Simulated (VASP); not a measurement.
Here is the system:

```
CELL_PARAMETERS angstrom
      2.08771    -5.88970     0.00000
      2.08771     5.88970     0.00000
      0.00000     0.00000     4.16494
ATOMIC_POSITIONS crystal
  Sn 0.12871 0.87129 0.25000
  Sn 0.87129 0.12871 0.75000
  Se 0.35327 0.64673 0.25000
  Se 0.64673 0.35327 0.75000
```

These are PBEsol GGA, VASP's PBE PAW potentials (set 64) (plane waves; VASP) values and carry that method's errors. Numerical set-up: 300 eV cut-off, 5×5×5 Γ-centred mesh, Fermi-Dirac smearing of 0.020 eV, potentials Sn_d Se.

Unless said otherwise, spin-orbit coupling is left out, though it shifts the bands of the heavy elements here.

Q: Give the energies of bands 13 to 23 at the high-symmetry points, in eV from the valence-band maximum.

A: 
```tsv
band	Γ	Y	C0	Z	A0	T	S	R
13	-6.27	-7.26	-8.41	-7.50	-6.71	-8.05	-8.21	-6.57
14	-5.47	-5.09	-7.13	-7.50	-6.71	-8.05	-7.46	-6.57
15	-5.09	-3.85	-3.43	-3.75	-5.58	-2.10	-3.02	-5.49
16	-3.82	-3.47	-2.13	-3.75	-5.58	-2.10	-2.92	-5.49
17	-3.50	-2.47	-2.06	-1.96	-3.64	-1.93	-2.10	-4.15
18	-2.50	-2.34	-1.93	-1.96	-3.64	-1.93	-1.88	-4.15
19	-1.95	-1.99	-1.23	-0.31	-2.00	-1.04	-0.71	-1.95
20	-0.57	-0.60	0.00	-0.31	-2.00	-1.04	-0.24	-1.95
21	3.18	0.11	0.85	0.81	2.57	1.69	1.19	2.46
22	4.07	3.27	1.04	0.81	2.57	1.69	1.26	2.46
23	4.10	3.69	1.67	1.48	4.59	2.01	1.28	5.03
```

The gap is indirect, 0.11 eV, from the valence maximum at C0 to the conduction minimum at Y.

The structure comes from a computed database's SnSe entry (Cmcm); how it stands against other phases isn't given here. The cell was not relaxed at this level.
